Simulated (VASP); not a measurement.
C at a quarter monolayer on a four-layer 2×2 slab of Fe (bcc) (110), all atoms relaxed within the symmetry of the starting site, which keeps C from sliding sideways, so a site can be a saddle point rather than a minimum. The numbers are results of PBE GGA, VASP's PBE PAW potentials (set 64) (plane waves; VASP), not measurements. Run with PREC = Normal, EDIFF = 1E-5, 400 eV cut-off, 6×7×1 Γ-centred mesh, first-order Methfessel-Paxton smearing of 0.10 eV, potentials Fe C.

| starting site | energy above the best site (eV) | Fe neighbours at the end | shortest bond to Fe (Å) | height above the top layer (Å) | change of the top face's work function (eV) |
|---|---|---|---|---|---|
| shortbridge | 1.00 | 2 | 1.74 | 1.08 | +0.61 |
| longbridge | 0.00 | ? | ? | ? | ? |

### Question
Some entries are withheld; supply them.

### Answer

- longbridge, Fe neighbours at the end: 4
- longbridge, shortest bond to Fe (Å): 1.79
- longbridge, height above the top layer (Å): 0.60
- longbridge, change of the top face's work function (eV): +0.39

Runs of the series that failed, ran out of time, didn't relax or are held back are left out.
